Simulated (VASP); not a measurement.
# CuGe3F6 (Fm-3m) in VASP: single point with r2SCAN

Aim: the single point of CuGe3F6 with r2SCAN.

Everything below comes from runs of VASP 6.6.1. Logs are shortened: lines on timing, memory, paths and dates and some standing lists are left out, and cuts for length are marked.

**1. The structure**

The structure is cubic, space group Fm-3m (No. 225). Conventional cell: a = 7.927 Å, b = 7.927 Å, c = 7.927 Å, α = 90.00°, β = 90.00°, γ = 90.00°. Ge (site symmetry -43m) has 12 F at 2.84 Å as nearest neighbours. Around Ge (site symmetry m-3m) lie 6 F at 2.44 Å. Cu (site symmetry m-3m) is surrounded by 6 F at 1.53 Å. Around F (site symmetry 4mm) lie 1 Cu at 1.53 Å.

The cell was built by a generator and needn't be a form met in nature.

**2. Single point, r2SCAN**

POSCAR

```
CuGe3F6
1.0
    0.0000000000      3.9633774200      3.9633774200
    3.9633774200      0.0000000000      3.9633774200
    3.9633774200      3.9633774200      0.0000000000
Ge Cu F
3 1 6
Direct
    0.2500000000      0.2500000000      0.2500000000
    0.7500000000      0.7500000000      0.7500000000
    0.0000000000      0.0000000000      0.0000000000
    0.5000000000      0.5000000000      0.5000000000
    0.3076000000      0.6924000000      0.3076000000
    0.3076000000      0.6924000000      0.6924000000
    0.6924000000      0.3076000000      0.6924000000
    0.6924000000      0.3076000000      0.3076000000
    0.3076000000      0.3076000000      0.6924000000
    0.6924000000      0.6924000000      0.3076000000
```

INCAR.step1

```
PREC     = Accurate       # precision mode
ENCUT    = 520            # plane-wave cutoff, eV
ISMEAR   = -1             # smearing method
SIGMA    = 0.1            # smearing width, eV
LREAL    = False          # projectors in reciprocal space
LASPH    = True           # aspherical terms in the spheres
NELM     = 100            # most SCF steps
NBANDS   = 58             # bands
GGA      = PE             # functional
ALGO     = Normal         # electronic algorithm
EDIFF    = 1E-4           # SCF threshold, eV
LWAVE    = True           # write WAVECAR
LCHARG   = False          # write CHGCAR
```

INCAR.step2

```
PREC     = Accurate       # precision mode
ENCUT    = 520            # plane-wave cutoff, eV
EDIFF    = 1E-6           # SCF threshold, eV
ISMEAR   = -1             # smearing method
SIGMA    = 0.1            # smearing width, eV
LREAL    = False          # projectors in reciprocal space
LASPH    = True           # aspherical terms in the spheres
NELM     = 100            # most SCF steps
ALGO     = Normal         # electronic algorithm
ISIF     = 2              # what is computed and relaxed
LWAVE    = False          # write WAVECAR
LCHARG   = False          # write CHGCAR
METAGGA  = R2SCAN         # meta-GGA
LMIXTAU  = True         
NBANDS   = 58             # bands
ISTART   = 1
```

KPOINTS

```
Automatic mesh
0
Gamma
  7 7 7
```

Potentials or basis: VASP PAW PBE potentials, release 64 (Ge_d, Cu, F).

Run with:

```console
$ cat potpaw_PBE.64/Ge_d/POTCAR potpaw_PBE.64/Cu/POTCAR potpaw_PBE.64/F/POTCAR > POTCAR
$ cp INCAR.step1 INCAR
$ mpirun -np 1 vasp_std > vasp.out
$ cp INCAR.step2 INCAR
$ mpirun -np 1 vasp_std > vasp.out
```

OUTCAR:

```text
PREC = Accurate
   ENCUT = 520
   EDIFF = 1E-6
   ISMEAR = -1
   LREAL = False
   LASPH = True
   NELM = 100
   ISIF = 2
   METAGGA = R2SCAN
   ISTART = 1

 ion  position               nearest neighbor table
   1  0.250  0.250  0.250-
   2  0.750  0.750  0.750-
   3  0.000  0.000  0.000-
   4  0.500  0.500  0.500-   5 1.53   6 1.53   7 1.53   8 1.53   9 1.53  10 1.53
   5  0.308  0.692  0.308-   4 1.53
   6  0.308  0.692  0.692-   4 1.53
   7  0.692  0.308  0.692-   4 1.53
   8  0.692  0.308  0.308-   4 1.53
   9  0.308  0.308  0.692-   4 1.53
  10  0.692  0.692  0.308-   4 1.53

  LATTYP: Found a face centered cubic cell.
 ALAT       =     7.9267548400

  Lattice vectors:

 A1 = (   0.0000000000,   3.9633774200,   3.9633774200)
 A2 = (   3.9633774200,   0.0000000000,   3.9633774200)
 A3 = (   3.9633774200,   3.9633774200,   0.0000000000)

Analysis of symmetry for initial positions (statically):
=====================================================================
 Subroutine PRICEL returns:
 Original cell was already a primitive cell.

 Routine SETGRP: Setting up the symmetry group for a
 face centered cubic supercell.

 Subroutine GETGRP returns: Found 48 space group operations
 (whereof 48 operations were pure point group operations)
 out of a pool of 48 trial point group operations.

The static configuration has the point symmetry O_h .

Analysis of symmetry for dynamics (positions and initial velocities):
=====================================================================
 Subroutine PRICEL returns:
 Original cell was already a primitive cell.

 Routine SETGRP: Setting up the symmetry group for a
 face centered cubic supercell.

 Subroutine GETGRP returns: Found 48 space group operations
 (whereof 48 operations were pure point group operations)
 out of a pool of 48 trial point group operations.

The dynamic configuration has the point symmetry O_h .

 Subroutine INISYM returns: Found 48 space group operations
 (whereof 48 operations are pure point group operations),
 and found     1 'primitive' translations

----------------------------------------------------------------------------------------

                                     Primitive cell

  volume of cell :     124.5163

  direct lattice vectors                    reciprocal lattice vectors
     0.000000000  3.963377420  3.963377420    -0.126155031  0.126155031  0.126155031
     3.963377420  0.000000000  3.963377420     0.126155031 -0.126155031  0.126155031
     3.963377420  3.963377420  0.000000000     0.126155031  0.126155031 -0.126155031

  length of vectors
     5.605062100  5.605062100  5.605062100     0.218506923  0.218506923  0.218506923

  position of ions in fractional coordinates (direct lattice)
     0.250000000  0.250000000  0.250000000
     0.750000000  0.750000000  0.750000000
     0.000000000  0.000000000  0.000000000
     0.500000000  0.500000000  0.500000000
     0.307600000  0.692400000  0.307600000
     0.307600000  0.692400000  0.692400000
     0.692400000  0.307600000  0.692400000
     0.692400000  0.307600000  0.307600000
     0.307600000  0.307600000  0.692400000
     0.692400000  0.692400000  0.307600000

  ion indices of the primitive-cell ions
   primitive index   ion index
                 1           1
                 2           2
                 3           3
                 4           4
                 5           5
                 6           6
                 7           7
                 8           8
                 9           9
                10          10

----------------------------------------------------------------------------------------

 KPOINTS: Automatic mesh

Automatic generation of k-mesh.
 Grid dimensions read from file:
 generate k-points for:    7    7    7

 Generating k-lattice:

  Cartesian coordinates                     Fractional coordinates (reciprocal lattice)
    -0.018022147  0.018022147  0.018022147     0.142857143  0.000000000  0.000000000
     0.018022147 -0.018022147  0.018022147     0.000000000  0.142857143  0.000000000
     0.018022147  0.018022147 -0.018022147     0.000000000  0.000000000  0.142857143

  Length of vectors
     0.031215275  0.031215275  0.031215275

  Shift w.r.t. Gamma in fractional coordinates (k-lattice)
     0.000000000  0.000000000  0.000000000

 Subroutine IBZKPT returns following result:
 ===========================================

 Found     20 irreducible k-points:

 Following reciprocal coordinates:
            Coordinates               Weight
  0.000000  0.000000  0.000000      1.000000
  0.142857  0.000000  0.000000      8.000000
  0.285714  0.000000  0.000000      8.000000
  0.428571  0.000000  0.000000      8.000000
  0.142857  0.142857  0.000000      6.000000
  0.285714  0.142857  0.000000     24.000000
[... 12 lines left out ...]
 -0.428571  0.428571  0.142857     24.000000
 -0.285714  0.428571  0.142857     24.000000
   k-points           NKPTS =     20   k-points in BZ     NKDIM =     20   number of bands    NBANDS=     58
   number of dos      NEDOS =    301   number of ions     NIONS =     10
   total plane-waves  NPLWV =  74088
   dimension x,y,z NGX =    42 NGY =   42 NGZ =   42
   dimension x,y,z NGXF=    84 NGYF=   84 NGZF=   84
   ions per type =               3   1   6
   NGX,Y,Z   is equivalent  to a cutoff of  12.46, 12.46, 12.46 a.u.
   NGXF,Y,Z  is equivalent  to a cutoff of  24.91, 24.91, 24.91 a.u.
 SYSTEM =  unknown system
   PREC   = accura    normal or accurate (medium, high low for compatibility)
   ISTART =      1    job   : 0-new  1-cont  2-samecut
   ICHARG =      0    charge: 1-file 2-atom 10-const
   ISPIN  =      1    spin polarized calculation?
   LNONCOLLINEAR =      F non collinear calculations
   LSORBIT =      F    spin-orbit coupling
   LASPH  =      T    aspherical Exc in radial PAW
   ENCUT  =  520.0 eV  38.22 Ry    6.18 a.u.  10.42 10.42 10.42*2*pi/ulx,y,z
   NELM   =    100;   NELMIN=  2; NELMDL=  0     # of ELM steps
   EDIFF  = 0.1E-05   stopping-criterion for ELM
   LREAL  =      F    real-space projection
   EDIFFG = 0.1E-04   stopping-criterion for IOM
   NSW    =      0    number of steps for IOM
   IBRION =     -1    ionic relax: 0-MD 1-quasi-New 2-CG
   NFREE  =      0    steps in history (QN), initial steepest desc. (CG)
   ISIF   =      2    stress and relaxation
   ISYM   =      2    0-nonsym 1-usesym 2-fastsym
   POTIM  = 0.5000    time-step for ionic-motion
   TEBEG  =    0.0;   TEEND  =   0.0 temperature during run
   PSTRESS=    0.0 pullay stress
   NELECT =      95.0000    total number of electrons
   NUPDOWN=      -1.0000    fix difference up-down
   EMIN   =  10.00;   EMAX   =-10.00  energy-range for DOS
   EFERMI =   0.00;   METHOD = LEGACY
   ISMEAR =    -1;   SIGMA  =   0.10  broadening in eV -4-tet -1-fermi 0-gaus
   EFERMI_NEDOS =   21; number of points for ismear=-14 and -15
   IALGO  =     38    algorithm
   IMIX   =      4    mixing-type and parameters
     AMIX     =   0.40;   BMIX     =  1.00
     AMIX_MAG =   1.60;   BMIX_MAG =  1.00
  volume/ion in A,a.u.               =      12.45        84.03
  Fermi-wavevector in a.u.,A,eV,Ry     =   1.495916  2.826872 30.446646  2.237765
  Thomas-Fermi vector in A             =   2.608000
   LORBIT       =      0    0 simple, 1 ext, 2 COOP (PROOUT), +10 PAW based schemes
   METAGGA = R2SCAN    functional components
   LHFCALC =     F    Hartree Fock is set to
   AEXX    =    0.0000 exact exchange contribution
   IVDW    =     0    specifies the selected vdW correction
   LEPSILON=     F    determine dielectric tensor
   LRPA    =     F    only Hartree local field effects (RPA)
 non-spin polarized calculation
  energy-cutoff  :      520.00
  volume of cell :      124.52
 maximum number of plane-waves:      3383
 NGX is ok and might be reduce to    42
   NGX = 21   NGY = 21   NGZ = 21

 number of electron      95.0000088 magnetization

 Free energy of the ion-electron system (eV)
  ---------------------------------------------------
  ext. energy  EPLUGINS =         0.00000000
  ---------------------------------------------------
  free energy    TOTEN  =       -67.23682865 eV

  energy without entropy =      -67.09412917  energy(sigma->0) =      -67.16547891

 E-fermi :   5.5188     XC(G=0): -11.5082

 val. band max:        5.5118690751   @ k =   0.4286   0.2857   0.1429
 cond. band min:       5.5355491528   @ k =  -0.4286   0.4286   0.1429
 fundamental gap:      0.0236800777
 Fermi energy:         5.5187889639

 k-point     1 :       0.0000    0.0000    0.0000
  band No.  band energies     occupation
      1     -23.6971      2.00000
      2     -21.8910      2.00000
      3     -21.8910      2.00000
      4     -21.8910      2.00000
      5     -21.8839      2.00000
      6     -21.8839      2.00000
[... 50 lines left out ...]
     57      12.6723      0.00000
     58      12.6723      0.00000

 k-point     2 :       0.1429    0.0000    0.0000
  band No.  band energies     occupation
      1     -23.6900      2.00000
      2     -21.8947      2.00000
      3     -21.8903      2.00000
      4     -21.8903      2.00000
      5     -21.8803      2.00000
      6     -21.8803      2.00000
[... 50 lines left out ...]
     57      13.0365      0.00000
     58      13.0365      0.00000

 k-point     3 :       0.2857    0.0000    0.0000
  band No.  band energies     occupation
      1     -23.6740      2.00000
      2     -21.9038      2.00000
      3     -21.8879      2.00000
      4     -21.8879      2.00000
      5     -21.8733      2.00000
      6     -21.8733      2.00000
[... 972 lines left out ...]
      3     -21.8806      2.00000
      4     -21.8724      2.00000
      5     -21.8694      2.00000
      6     -21.8618      2.00000
[... 50 lines left out ...]
     57      14.0182      0.00000
     58      14.5043      0.00000

 k-point    20 :      -0.2857    0.4286    0.1429
  band No.  band energies     occupation
      1     -23.6528      2.00000
      2     -21.9041      2.00000
      3     -21.8770      2.00000
      4     -21.8757      2.00000
      5     -21.8727      2.00000
      6     -21.8615      2.00000
[... 50 lines left out ...]
     57      14.3258      0.00000
     58      14.4694      0.00000

------------------------ aborting loop because EDIFF is reached ----------------------------------------

  FORCE on cell =-STRESS in cart. coord.  units (eV):
  Direction    XX          YY          ZZ          XY          YZ          ZX
  --------------------------------------------------------------------------------------
  -------------------------------------------------------------------------------------
  Total       51.0331766     51.0331766     51.0331766      0.0000000     -0.0000000      0.0000000
  in kB      656.6544568    656.6544568    656.6544568      0.0000000     -0.0000000      0.0000000
  external PRESSURE =     656.6544568 kB  Pullay stress =       0.0000000 kB

 VOLUME and BASIS-vectors are now :
 -----------------------------------------------------------------------------
  energy-cutoff  :      520.00
  volume of cell :      124.52
      direct lattice vectors                 reciprocal lattice vectors
     0.000000000  3.963377420  3.963377420    -0.126155031  0.126155031  0.126155031
     3.963377420  0.000000000  3.963377420     0.126155031 -0.126155031  0.126155031
     3.963377420  3.963377420  0.000000000     0.126155031  0.126155031 -0.126155031

 POSITION                                       TOTAL-FORCE (eV/Angst)
 -----------------------------------------------------------------------------------
      1.98169      1.98169      1.98169        -0.000000     -0.000000      0.000000
      5.94507      5.94507      5.94507        -0.000000      0.000000      0.000000
      0.00000      0.00000      0.00000        -0.000000     -0.000000      0.000000
      3.96338      3.96338      3.96338        -0.000000     -0.000000     -0.000000
      3.96338      2.43827      3.96338        -0.000000    -15.329129      0.000000
      5.48849      3.96338      3.96338        15.329129     -0.000000      0.000000
      3.96338      5.48849      3.96338        -0.000000     15.329129      0.000000
      2.43827      3.96338      3.96338       -15.329129     -0.000000      0.000000
      3.96338      3.96338      2.43827        -0.000000     -0.000000    -15.329129
      3.96338      3.96338      5.48849        -0.000000     -0.000000     15.329129
 -----------------------------------------------------------------------------------
    total drift:                                0.000000      0.000000      0.000000

  FREE ENERGIE OF THE ION-ELECTRON SYSTEM (eV)
  ---------------------------------------------------
  free  energy   TOTEN  =       -67.2368286506 eV

  energy  without entropy=      -67.0941291685  energy(sigma->0) =      -67.16547891
```

Wall time 11 min (1 thread of Intel Xeon Platinum 8488C (Sapphire Rapids), shared host); peak memory 0.35 GiB.

Results:

* Free energy: -67.2368 eV
* Pressure: 65.7 GPa
* Largest force: 15.329 eV/Å
* Band gap on the k mesh: none (metal or under the smearing width)

Forces in eV/Å, atoms in the order of the input:
```
Ge    0.000   0.000   0.000
Ge    0.000   0.000   0.000
Ge    0.000   0.000   0.000
Cu    0.000   0.000   0.000
F     0.000 -15.329   0.000
F    15.329   0.000   0.000
F     0.000  15.329   0.000
F   -15.329   0.000   0.000
F     0.000   0.000 -15.329
F     0.000   0.000  15.329
```

Caveat: the pressure on the cell as given is tens of GPa; the PAW data sets were made with another functional, which shifts forces and pressure a little; an odd number of electrons without spin polarisation forces a metal; a magnetic or distorted state may lie lower; the run has no spin polarisation; semilocal functionals often make such compounds metallic where correlation or magnetic order opens a gap, which also shifts bond lengths.
